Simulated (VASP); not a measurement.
# LaS (Pm-3m) in VASP: a series of runs, part 2 of 2

VASP 6.6.1. The steps go on from the part before.

**4. Relaxation of cell and atoms, PBEsol**

This run uses another cell than the first one, of 22.02 Å³/atom.

File INCAR:

```
  PREC = Accurate
  ENCUT = 500
  EDIFF = 1E-7
  ISMEAR = 0
  SIGMA = 0.05
  LREAL = False
  LASPH = True
  NELM = 200
  ALGO = Normal
  ISIF = 3
  LWAVE = False
  LCHARG = False
  GGA = PS
  IBRION = 2
  NSW = 80
  EDIFFG = -0.005
  GGA_COMPAT = False
  NELMIN = 4
  LMAXMIX = 6
```

File KPOINTS:

```
regular mesh
0
Gamma
  12 12 12
```

File POSCAR:

```
LaS
1.0
    3.5315342810      0.0000000000      0.0000000000
    0.0000000000      3.5315342810      0.0000000000
    0.0000000000      0.0000000000      3.5315342810
La S
1 1
Direct
    0.0000000000      0.0000000000      0.0000000000
    0.5000000000      0.5000000000      0.5000000000
```

Potentials or basis: VASP PAW PBE potentials, release 64 (La, S).

The run is started by

```bash
cat potpaw_PBE.64/La/POTCAR potpaw_PBE.64/S/POTCAR > POTCAR
mpirun -np 1 vasp_std > vasp.out
```

OUTCAR:

```text
PREC = Accurate
   ENCUT = 500
   EDIFF = 1E-7
   ISMEAR = 0
   LREAL = False
   LASPH = True
   NELM = 200
   ISIF = 3
   GGA = PS
   IBRION = 2
   NSW = 80
   EDIFFG = -0.005
   NELMIN = 4

 ion  position               nearest neighbor table
   1  0.000  0.000  0.000-   2 3.06   2 3.06   2 3.06   2 3.06   2 3.06   2 3.06   2 3.06   2 3.06

   2  0.500  0.500  0.500-   1 3.06   1 3.06   1 3.06   1 3.06   1 3.06   1 3.06   1 3.06   1 3.06

  LATTYP: Found a simple cubic cell.
 ALAT       =     3.5315342810

  Lattice vectors:

 A1 = (   3.5315342810,   0.0000000000,   0.0000000000)
 A2 = (   0.0000000000,   3.5315342810,   0.0000000000)
 A3 = (   0.0000000000,   0.0000000000,   3.5315342810)

Analysis of symmetry for initial positions (statically):
=====================================================================
 Subroutine PRICEL returns:
 Original cell was already a primitive cell.

 Routine SETGRP: Setting up the symmetry group for a
 simple cubic supercell.

 Subroutine GETGRP returns: Found 48 space group operations
 (whereof 48 operations were pure point group operations)
 out of a pool of 48 trial point group operations.

The static configuration has the point symmetry O_h .

Analysis of symmetry for dynamics (positions and initial velocities):
=====================================================================
 Subroutine PRICEL returns:
 Original cell was already a primitive cell.

 Routine SETGRP: Setting up the symmetry group for a
 simple cubic supercell.

 Subroutine GETGRP returns: Found 48 space group operations
 (whereof 48 operations were pure point group operations)
 out of a pool of 48 trial point group operations.

The dynamic configuration has the point symmetry O_h .

 Subroutine INISYM returns: Found 48 space group operations
 (whereof 48 operations are pure point group operations),
 and found     1 'primitive' translations

----------------------------------------------------------------------------------------

                                     Primitive cell

  volume of cell :      44.0444

  direct lattice vectors                    reciprocal lattice vectors
     3.531534281  0.000000000  0.000000000     0.283163045  0.000000000  0.000000000
     0.000000000  3.531534281  0.000000000     0.000000000  0.283163045  0.000000000
     0.000000000  0.000000000  3.531534281     0.000000000  0.000000000  0.283163045

  length of vectors
     3.531534281  3.531534281  3.531534281     0.283163045  0.283163045  0.283163045

  position of ions in fractional coordinates (direct lattice)
     0.000000000  0.000000000  0.000000000
     0.500000000  0.500000000  0.500000000

  ion indices of the primitive-cell ions
   primitive index   ion index
                 1           1
                 2           2

----------------------------------------------------------------------------------------

 KPOINTS: regular mesh

Automatic generation of k-mesh.
 Grid dimensions read from file:
 generate k-points for:   12   12   12

 Generating k-lattice:

  Cartesian coordinates                     Fractional coordinates (reciprocal lattice)
     0.023596920  0.000000000  0.000000000     0.083333333  0.000000000  0.000000000
[... 53 lines left out ...]
   ISPIN  =      1    spin polarized calculation?
   LNONCOLLINEAR =      F non collinear calculations
   LSORBIT =      F    spin-orbit coupling
   LASPH  =      T    aspherical Exc in radial PAW
   ENCUT  =  500.0 eV  36.75 Ry    6.06 a.u.   6.44  6.44  6.44*2*pi/ulx,y,z
   NELM   =    200;   NELMIN=  4; NELMDL= -5     # of ELM steps
   EDIFF  = 0.1E-06   stopping-criterion for ELM
   LREAL  =      F    real-space projection
   EDIFFG = -.5E-02   stopping-criterion for IOM
   NSW    =     80    number of steps for IOM
   IBRION =      2    ionic relax: 0-MD 1-quasi-New 2-CG
   NFREE  =      1    steps in history (QN), initial steepest desc. (CG)
   ISIF   =      3    stress and relaxation
   ISYM   =      2    0-nonsym 1-usesym 2-fastsym
   POTIM  = 0.5000    time-step for ionic-motion
   TEBEG  =    0.0;   TEEND  =   0.0 temperature during run
   PSTRESS=    0.0 pullay stress
   NELECT =      17.0000    total number of electrons
   NUPDOWN=      -1.0000    fix difference up-down
   EMIN   =  10.00;   EMAX   =-10.00  energy-range for DOS
   EFERMI =   0.00;   METHOD = LEGACY
   ISMEAR =     0;   SIGMA  =   0.05  broadening in eV -4-tet -1-fermi 0-gaus
   EFERMI_NEDOS =   21; number of points for ismear=-14 and -15
   IALGO  =     38    algorithm
   IMIX   =      4    mixing-type and parameters
     AMIX     =   0.40;   BMIX     =  1.00
     AMIX_MAG =   1.60;   BMIX_MAG =  1.00
  volume/ion in A,a.u.               =      22.02       148.61
  Fermi-wavevector in a.u.,A,eV,Ry     =   1.191958  2.252474 19.330674  1.420764
  Thomas-Fermi vector in A             =   2.328008
   LORBIT       =      0    0 simple, 1 ext, 2 COOP (PROOUT), +10 PAW based schemes
   GGA     = PS    functional components
   LHFCALC =     F    Hartree Fock is set to
   AEXX    =    0.0000 exact exchange contribution
   IVDW    =     0    specifies the selected vdW correction
   LEPSILON=     F    determine dielectric tensor
   LRPA    =     F    only Hartree local field effects (RPA)
 conjugate gradient relaxation of ions
 non-spin polarized calculation
 Gauss-broadening in eV      SIGMA  =   0.05
  energy-cutoff  :      500.00
  volume of cell :       44.04
 maximum number of plane-waves:      1141
 NGX is ok and might be reduce to    28
   NGX = 13   NGY = 13   NGZ = 13

--------------------------------------- Ionic step        1  -------------------------------------------

 number of electron      16.9999998 magnetization

 Free energy of the ion-electron system (eV)
  ---------------------------------------------------
  ext. energy  EPLUGINS =         0.00000000
  ---------------------------------------------------
  free energy    TOTEN  =       -13.63974858 eV

  energy without entropy =      -13.63696487  energy(sigma->0) =      -13.63835673

------------------------ aborting loop because EDIFF is reached ----------------------------------------

  FORCE on cell =-STRESS in cart. coord.  units (eV):
  Direction    XX          YY          ZZ          XY          YZ          ZX
  --------------------------------------------------------------------------------------
  -------------------------------------------------------------------------------------
  Total       -0.2732938     -0.2732938     -0.2732938      0.0000000     -0.0000000      0.0000000
  in kB       -9.9414579     -9.9414579     -9.9414579      0.0000000     -0.0000000      0.0000000
  external PRESSURE =      -9.9414579 kB  Pullay stress =       0.0000000 kB
[... 59 lines left out ...]
--------------------------------------- Ionic step        3  -------------------------------------------

 number of electron      16.9999999 magnetization

 Free energy of the ion-electron system (eV)
  ---------------------------------------------------
  ext. energy  EPLUGINS =         0.00000000
  ---------------------------------------------------
  free energy    TOTEN  =       -13.64130985 eV

  energy without entropy =      -13.63866481  energy(sigma->0) =      -13.63998733

 E-fermi :  10.3628     XC(G=0): -10.9877

 val. band max:       10.3592528494   @ k =   0.2500   0.2500   0.0833
 cond. band min:      10.3672000889   @ k =   0.3333   0.2500   0.0000
 fundamental gap:      0.0079472395
 Fermi energy:        10.3627878502

 k-point     1 :       0.0000    0.0000    0.0000
  band No.  band energies     occupation
      1     -22.7215      2.00000
      2      -5.9019      2.00000
      3      -5.9019      2.00000
      4      -5.9019      2.00000
      5      -3.7201      2.00000
      6       7.9182      2.00000
      7       7.9182      2.00000
      8       7.9182      2.00000
      9       8.5141      2.00000
     10       8.5141      2.00000
     11      12.1659      0.00000
     12      12.1659      0.00000
[... 331 lines left out ...]
 k-point    24 :       0.4167    0.3333    0.0000
  band No.  band energies     occupation
      1     -22.4733      2.00000
      2      -7.2287      2.00000
      3      -6.8215      2.00000
      4      -5.6172      2.00000
      5      -2.7435      2.00000
      6       5.6555      2.00000
      7       6.4228      2.00000
      8       7.5866      2.00000
      9      10.2544      1.99783
     10      11.8391      0.00000
     11      12.0337      0.00000
     12      12.0547      0.00000

 [... further k-points ...]

------------------------ aborting loop because EDIFF is reached ----------------------------------------

  FORCE on cell =-STRESS in cart. coord.  units (eV):
  Direction    XX          YY          ZZ          XY          YZ          ZX
  --------------------------------------------------------------------------------------
  -------------------------------------------------------------------------------------
  Total       -0.0099367     -0.0099367     -0.0099367     -0.0000000     -0.0000000      0.0000000
  in kB       -0.3656091     -0.3656091     -0.3656091     -0.0000000     -0.0000000      0.0000000
  external PRESSURE =      -0.3656091 kB  Pullay stress =       0.0000000 kB
[... 17 lines left out ...]
  FREE ENERGIE OF THE ION-ELECTRON SYSTEM (eV)
  ---------------------------------------------------
  free  energy   TOTEN  =       -13.6413098526 eV

  energy  without entropy=      -13.6386648087  energy(sigma->0) =      -13.63998733

 reached required accuracy - stopping structural energy minimisation
```

OSZICAR:

```text
N       E                     dE             d eps       ncg     rms          rms(c)
DAV:   1     0.143368760117E+03    0.14337E+03   -0.59718E+03  2024   0.184E+03
DAV:   2     0.351694039037E+01   -0.13985E+03   -0.13709E+03  2816   0.270E+02
DAV:   3    -0.118427973014E+02   -0.15360E+02   -0.14802E+02  2948   0.120E+02
[... 27 lines left out ...]
DAV:   3    -0.136413069305E+02    0.12588E-02   -0.64460E-03  3228   0.926E-01    0.933E-02
DAV:   4    -0.136413046375E+02    0.22930E-05   -0.33494E-04  3380   0.207E-01    0.510E-02
DAV:   5    -0.136413116491E+02   -0.70116E-05   -0.80321E-05  3404   0.686E-02    0.300E-02
DAV:   6    -0.136413098002E+02    0.18489E-05   -0.16990E-05  3644   0.424E-02    0.854E-03
DAV:   7    -0.136413098526E+02   -0.52422E-07   -0.94034E-07  3308   0.967E-03
   3 F= -.13641310E+02 E0= -.13639987E+02  d E =-.156127E-02
```

It took 1.7 min on 1 thread of Intel Xeon 8481C, shared host; peak memory 0.21 GiB.

Results:

* Free energy: -13.6413 eV
* Relaxed volume: 21.77 Å³/atom
* Relaxed cell: a = 3.518 Å, b = 3.518 Å, c = 3.518 Å, α = 90.00°, β = 90.00°, γ = 90.00°
* Space group after relaxing (to 0.1 Å): Pm-3m (No. 221)
* Energy gained by relaxing: 0.8 meV/atom
* Ionic steps: 3
* Pressure after relaxing: 0.0 GPa
* Band gap on the k mesh: zero (an odd number of electrons rules out a gap without spin polarisation)

The path:
```tsv
step	energy change (eV)	largest force (eV/Å)	pressure (GPa)	volume (Å³)
1	0.0000	0.0000	-0.99	44.04
2	-0.0007	0.0000	0.76	43.18
3	-0.0016	0.0000	-0.04	43.54
```

Final structure:
```
La S
1.0
     3.51813    0.00000    0.00000
     0.00000    3.51813    0.00000
     0.00000    0.00000    3.51813
La S
1 1
Direct
  0.00000 0.00000 0.00000
  0.50000 0.50000 0.50000
```

Caveat: the PAW data sets were made with another functional, which shifts forces and pressure a little; spin-orbit coupling is left out, which moves the levels of the heavy elements; an odd number of electrons without spin polarisation forces a metal; a magnetic or distorted state may lie lower.

**5. Single point, PBEsol**

This run uses another cell than the first one, of 17.55 Å³/atom.

File INCAR:

```
SYSTEM = LaS
PREC = Accurate ; ENCUT = 500
EDIFF = 1E-6 ; ISMEAR = 0
SIGMA = 0.05 ; LREAL = .False.
LASPH = .True. ; NELM = 200
ALGO = Normal ; ISIF = 2
LWAVE = .False. ; LCHARG = .False.
GGA = PS ; NBANDS = 16
GGA_COMPAT = .False. ; LMAXMIX = 6
```

File KPOINTS:

```
Automatic mesh
0
Gamma
  12 12 12
  0 0 0
```

File POSCAR:

```
LaS
1.0
    3.2744103680      0.0000000000      0.0000000000
    0.0000000000      3.2744103680      0.0000000000
    0.0000000000      0.0000000000      3.2744103680
La S
1 1
Direct
    0.0000000000      0.0000000000      0.0000000000
    0.5000000000      0.5000000000      0.5000000000
```

The run is started by

```bash
cat potpaw_PBE.64/La/POTCAR potpaw_PBE.64/S/POTCAR > POTCAR
mpirun -np 1 vasp_std > vasp.out
```

Wall time 23 s (1 thread of Intel Xeon 8481C, shared host); peak memory 0.19 GiB.

Results (log left out):

```
Free energy            : -12.9834 eV
Pressure               : 29.9 GPa
Band gap on the k mesh : zero (an odd number of electrons rules out a gap without spin polarisation)
```

Levels at points of the mesh, in eV from the Fermi level:
```csv
k point,band 5,band 6,band 7,band 8,band 9,band 10,band 11,band 12
"(0.00, 0.00, 0.00)",-14.77,-2.65,-2.65,-2.28,-2.28,-2.28,2.35,2.35
"(0.50, 0.00, 0.00)",-11.79,-6.84,-3.89,-3.89,-0.92,0.66,2.21,2.36
"(0.50, 0.50, 0.00)",-14.30,-4.03,-4.03,-2.72,-0.73,1.57,1.57,1.75
"(0.50, 0.50, 0.50)",-13.12,-7.53,-7.53,-7.53,2.58,2.58,2.58,3.05
```

Caveat: the cell stands under pressure; the PAW data sets were made with another functional, which shifts forces and pressure a little; spin-orbit coupling is left out, which moves the levels of the heavy elements; an odd number of electrons without spin polarisation forces a metal; a magnetic or distorted state may lie lower.

**6. Relaxation of cell and atoms, PBEsol, target pressure 15 GPa, at which the enthalpy is minimised**

File INCAR:

```
PREC = Accurate
ENCUT = 500
EDIFF = 1E-7
ISMEAR = 0
SIGMA = 0.05
LREAL = F
LASPH = T
NELM = 200
ALGO = Normal
ISIF = 3
LWAVE = F
LCHARG = F
GGA = PS
IBRION = 2
NSW = 80
EDIFFG = -0.005
PSTRESS = 150.0
GGA_COMPAT = F
NELMIN = 4
LMAXMIX = 6
```

File KPOINTS:

```
Automatic mesh
0
Gamma
  12 12 12
```

File POSCAR:

```
LaS
1.0
    3.5187806253      0.0000000000      0.0000000000
    0.0000000000      3.5187806253      0.0000000000
    0.0000000000      0.0000000000      3.5187806253
La S
1 1
Direct
    0.0000000000      0.0000000000      0.0000000000
    0.5000000000      0.5000000000      0.5000000000
```

Potentials or basis: VASP PAW PBE potentials, release 64 (La, S).

The run is started by

```bash
cat potpaw_PBE.64/La/POTCAR potpaw_PBE.64/S/POTCAR > POTCAR
mpirun -np 1 vasp_std > vasp.out
```

It took 3.2 min on 1 thread of Intel Xeon 8481C, shared host; peak memory 0.21 GiB.

Results (log left out):

| Item | Value |
| --- | --- |
| Free energy | -13.4208 eV |
| Relaxed volume | 19.14 Å³/atom |
| Relaxed cell | a = 3.370 Å, b = 3.370 Å, c = 3.370 Å, α = 90.00°, β = 90.00°, γ = 90.00° |
| Space group after relaxing (to 0.1 Å) | Pm-3m (No. 221) |
| Energy change on relaxing (the run minimises the enthalpy) | +110.2 meV/atom |
| Ionic steps | 7 |
| Pressure after relaxing | 15.0 GPa |
| Band gap on the k mesh | zero (an odd number of electrons rules out a gap without spin polarisation) |

The path:
```tsv
step	energy change (eV)	largest force (eV/Å)	pressure (GPa)	volume (Å³)
1	0.0000	0.0000	-0.06	43.57
2	1.4706	0.0000	52.76	31.89
3	0.1984	0.0000	14.08	38.52
4	0.2166	0.0000	14.85	38.32
5	0.2260	0.0000	15.24	38.22
6	0.2131	0.0000	14.70	38.36
7	0.2204	0.0000	15.00	38.28
```

Final structure:
```xyz
2
Lattice="3.3701 0.0000 0.0000 0.0000 3.3701 0.0000 0.0000 0.0000 3.3701" Properties=species:S:1:pos:R:3 pbc="T T T"
La    0.0000    0.0000    0.0000
S     1.6851    1.6851    1.6851
```

Levels at points of the mesh, in eV from the Fermi level:
```tsv
k point	band 4	band 5	band 6	band 7	band 8	band 9	band 10	band 11	band 12
(0.00, 0.00, 0.00)	-15.93	-14.50	-2.37	-2.37	-2.37	-2.29	-2.29	2.15	2.15
(0.50, 0.00, 0.00)	-15.64	-12.06	-6.56	-3.67	-3.67	-0.77	0.82	1.99	2.15
(0.50, 0.50, 0.00)	-15.42	-13.93	-4.06	-4.06	-2.60	-0.71	1.51	1.62	1.62
(0.50, 0.50, 0.50)	-17.16	-12.96	-6.96	-6.96	-6.96	2.31	2.31	2.31	2.72
```

Caveat: the cell is relaxed towards a set pressure, so the run minimises the enthalpy, not the energy; the PAW data sets were made with another functional, which shifts forces and pressure a little; spin-orbit coupling is left out, which moves the levels of the heavy elements; an odd number of electrons without spin polarisation forces a metal; a magnetic or distorted state may lie lower.

**7. Overview**

| task | cell | gap on the mesh (eV) | pressure (GPa) |
| --- | --- | --- | --- |
| single point | a = 3.519 Å, 2 atoms | none | -0.1 |
| relaxation of cell and atoms | relaxed to 30 GPa from a = 3.370 Å, 2 atoms | none | 30.0 |
| relaxation of cell and atoms | relaxed from a = 3.532 Å, 2 atoms | none | 0.0 |
| single point | a = 3.274 Å, 2 atoms | none | 29.9 |
| relaxation of cell and atoms | relaxed to 15 GPa from a = 3.519 Å, 2 atoms | none | 15.0 |

Alike in all rows: level PBEsol; potentials or basis VASP PAW PBE potentials, release 64 (La, S); no spin polarisation; k mesh 12 × 12 × 12; cutoff (eV) 500; smearing gaussian 0.05 eV.

Caveats: the PAW data sets were made with another functional, which shifts forces and pressure a little; spin-orbit coupling is left out, which moves the levels of the heavy elements; an odd number of electrons without spin polarisation forces a metal; a magnetic or distorted state may lie lower; the cell is relaxed towards a set pressure, so the run minimises the enthalpy, not the energy (at least some runs); the cell stands under pressure (at least some runs).

Total energies depend on the potentials used, so only differences within one code and one set of settings carry meaning.

The gap in the log of VASP goes by the Fermi energy; the results here count the filled bands.